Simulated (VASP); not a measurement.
These are PBE GGA, VASP's PBE PAW potentials (set 64) (plane waves; VASP) values and carry that method's errors.

A VASP calculation is set up with these files.

INCAR:
```
ISMEAR  =  0   ! Gaussian
LWAVE  =  .FALSE.
NSW  =  40
PREC  =  Accurate
NELM  =  100
ENCUT  =  500
SYSTEM  =  PbTe
ISIF  =  3   ! ions, shape and volume
LREAL  =  .FALSE.
SIGMA  =  0.05   ! width (eV)
ALGO  =  Normal   ! blocked Davidson
EDIFF  =  1E-6   ! SCF stop (eV)
IBRION  =  2   ! conjugate gradients
LMAXMIX  =  4   ! l cut-off of mixed one-centre charges
GGA  =  PE
PSTRESS  =  200   ! kbar
LCHARG  =  .FALSE.
EDIFFG  =  -0.02   ! ionic stop
LASPH  =  .TRUE.   ! aspherical one-centre terms
```

File POSCAR:
```
PbTe
1.0
  0.0000000000   2.9939131507   2.9939131507
  2.9939131507   0.0000000000   2.9939131507
  2.9939131507   2.9939131507   0.0000000000
Te Pb
1 1
Cartesian
  2.9939131507   2.9939131507   2.9939131507
  5.9878263014   2.9939131507   2.9939131507
```

**KPOINTS**
```
Automatic
0
Gamma
  8 8 8
```

POTCAR, in this order: Te Pb_d (PBE.64 set). Program: vasp_std.

The run wrote:

**OSZICAR**
```
       N       E                     dE             d eps       ncg     rms          rms(c)
DAV:   1     0.153582490873E+03    0.15358E+03   -0.94727E+03   818   0.144E+03
DAV:   2     0.403012285916E+01   -0.14955E+03   -0.14642E+03   842   0.354E+02
DAV:   3    -0.648364694359E+01   -0.10514E+02   -0.10328E+02  1052   0.981E+01
DAV:   4    -0.674440539611E+01   -0.26076E+00   -0.26067E+00  1068   0.174E+01
DAV:   5    -0.675081711438E+01   -0.64117E-02   -0.64116E-02  1080   0.237E+00    0.619E+00
DAV:   6    -0.669125806283E+01    0.59559E-01   -0.11361E-01  1164   0.353E+00    0.387E+00
DAV:   7    -0.668707107093E+01    0.41870E-02   -0.68383E-02  1042   0.192E+00    0.706E-01
DAV:   8    -0.668639027523E+01    0.68080E-03   -0.98737E-03  1006   0.117E+00    0.248E-01
DAV:   9    -0.668653415798E+01   -0.14388E-03   -0.54620E-04  1076   0.261E-01    0.388E-02
DAV:  10    -0.668653403922E+01    0.11876E-06   -0.17488E-05  1026   0.525E-02    0.138E-02
DAV:  11    -0.668653766804E+01   -0.36288E-05   -0.94796E-06   902   0.384E-02    0.300E-03
DAV:  12    -0.668653755045E+01    0.11758E-06   -0.25592E-07   634   0.925E-03
   1 F= 0.13342117E-01 E0= 0.13473634E-01  d E =0.133421E-01
```

File OUTCAR:
```
------------------------ aborting loop because EDIFF is reached ----------------------------------------
  FORCE on cell =-STRESS in cart. coord.  units (eV):
  Direction    XX          YY          ZZ          XY          YZ          ZX
  --------------------------------------------------------------------------------------
  Total        6.7144121      6.7144121      6.7144121      0.0000000      0.0000000      0.0000000
  in kB      200.4338127    200.4338127    200.4338127      0.0000000      0.0000000      0.0000000
  external PRESSURE =       0.4338127 kB  Pullay stress =     200.0000000 kB
  volume of cell :       53.67
      direct lattice vectors                 reciprocal lattice vectors
     0.000000000  2.993913151  2.993913151    -0.167005512  0.167005512  0.167005512
     2.993913151  0.000000000  2.993913151     0.167005512 -0.167005512  0.167005512
     2.993913151  2.993913151  0.000000000     0.167005512  0.167005512 -0.167005512
  FREE ENERGIE OF THE ION-ELECTRON SYSTEM (eV)
  ---------------------------------------------------
  free  energy   TOTEN  =        -6.6865375505 eV

  energy  without entropy=       -6.6862745163  energy(sigma->0) =       -6.68640603
  enthalpy is  TOTEN    =         0.0133421167 eV   P V=        6.6998796671

 reached required accuracy - stopping structural energy minimisation
```
(Selected blocks of OUTCAR.)

The compound is PbTe in the rock salt structure. It was relaxed first under an external pressure of 20 GPa. Real PbTe has left the rock salt structure at this pressure; here the cubic symmetry of the start keeps it, so this is a hypothetical compressed phase.
